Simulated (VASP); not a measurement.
VASP ran on this input.

**INCAR**
```
SYSTEM = TiPbO3
PREC = Accurate
ENCUT = 400
EDIFF = 1E-6
NELM = 100
ALGO = Normal
LREAL = .FALSE.
LASPH = .TRUE.
ISMEAR = 0
SIGMA = 0.01
GGA = PE
LMAXMIX = 4
LWAVE = .FALSE.
LCHARG = .FALSE.
ISIF = 2
LSORBIT = .TRUE.
LNONCOLLINEAR = .TRUE.
MAGMOM = 0.0 0.0 0.0 0.0 0.0 0.0 0.0 0.0 0.0 0.0 0.0 0.0 0.0 0.0 0.0
GGA_COMPAT = .FALSE.
LORBIT = 11
```

File POSCAR:
```
TiPbO3
1.0
  3.9690500000   0.0000000000   0.0000000000
  0.0000000000   3.9690500000   0.0000000000
  0.0000000000   0.0000000000   3.9690500000
Ti Pb O
1 1 3
Cart
  1.9845250000   1.9845250000   1.9845250000
  0.0000000000   0.0000000000   0.0000000000
  1.9845250000   0.0000000000   1.9845250000
  0.0000000000   1.9845250000   1.9845250000
  1.9845250000   1.9845250000   0.0000000000
```

### KPOINTS
```
Automatic mesh
0
Gamma
6 6 6
0 0 0
```

POTCAR, in this order: Ti_sv Pb_d O (PBE.64 set). Program: vasp_ncl.

**Question.** Write an equivalent input for the unnamed code.

**Answer.** One equivalent input (not run):
Unnamed-code input:
```yaml
crystal:
  lattice:
    - [3.9690500, 0.0000000, 0.0000000]
    - [0.0000000, 3.9690500, 0.0000000]
    - [0.0000000, 0.0000000, 3.9690500]
  atoms:
    - { symbol: Ti, position: [0.5000000, 0.5000000, 0.5000000] }
    - { symbol: Pb, position: [0.0000000, 0.0000000, 0.0000000] }
    - { symbol: O, position: [0.5000000, 0.0000000, 0.5000000] }
    - { symbol: O, position: [0.0000000, 0.5000000, 0.5000000] }
    - { symbol: O, position: [0.5000000, 0.5000000, 0.0000000] }
kpoints:
  mp_grid: { grid: [6, 6, 6] }
hamiltonian:
  xc: pbe
  pseudopotentials: { kind: paw }
magnetization: { noncollinear: true, spin_orbit: true }
scf:
  occupations: { method: gaussian, width: 0.01 }
  max_iter: 100
output: { forces: true, stress: true, eigenvalues: true }
```
The two are equivalent in intent, not identical: each code has its own PAW files, so the cut-off isn't converted (ENCUT is set for VASP's; basis.ecutwfc is left out, and the unnamed code then takes the one that its files recommend); the unnamed code stops its SCF on the density residual and VASP on the energy change (EDIFF).

The structure comes from a computed database's TiPbO3 entry (Pm-3m); how it stands against other phases isn't given here. The cell was not relaxed at this level. The run is one of a series of settings (GGA_COMPAT = .FALSE., LNONCOLLINEAR = .TRUE., LSORBIT = .TRUE., MAGMOM = 0.0 0.0 0.0 0.0 0.0 0.0 0.0 0.0 0.0 0.0 0.0 0.0 0.0 0.0 0.0, program vasp_ncl against the base run), some of them coarse on purpose.
